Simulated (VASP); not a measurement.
The system is PmTe.

```xyz
2
Lattice="3.7629 0.0000 0.0000 0.0000 3.7629 0.0000 0.0000 0.0000 3.7629" Properties=species:S:1:pos:R:3 pbc="T T T"
Pm    0.0000    0.0000    0.0000
Te    1.8815    1.8815    1.8815
```

The cell comes from a database or a generator and needn't be the stable form of this composition.

Base run:

| Quantity | Value |
| --- | --- |
| Program | VASP 6.6.1 |
| Functional | PBEsol |
| Potentials or basis | VASP PAW PBE potentials, release 64 (Pm, Te) |
| Cutoff | 520 eV |
| k mesh | 5 × 5 × 5 |
| Occupations | gaussian, width 0.05 eV |
| Spin | collinear spin, zero start |
| Starting moments | [0.0, 0.0] μB |

Its results: band gap on the k mesh none (metal or under the smearing width); pressure 0.2 GPa; net moment -0.06 μB per cell; site moments Pm -0.19; Te -0.00 μB.

Problem. The run is repeated on the same cell with these changes: spin from collinear spin, zero start to collinear spin, random start; moments at the start from [0.0, 0.0] to [1.86, 0.0]. What comes out?

Solution. Band gap on the k mesh none (metal or under the smearing width); pressure 3.6 GPa; net moment 4.97 μB per cell; site moments Pm +4.54; Te -0.09 μB.

Caveats: the magnetic or orbital state may not be the lowest; the PAW data sets were made with another functional, which shifts forces and pressure a little; spin-orbit coupling is left out, which moves the levels of the heavy elements; without U or exact exchange the f levels are misplaced, which can close gaps and shift moments and volumes.

Not every run made on this cell is shown here.

Run times: of two timed runs behind this (PBEsol single point; inputs of 2 atoms), the shorter needed 49 s of wall time and the longer 2.8 min, on one MPI rank of Intel Xeon Platinum 8259CL (Skylake/Cascade Lake). Launch command: `mpirun -np 1 vasp_std > vasp.out`. The hosts were shared with other jobs.
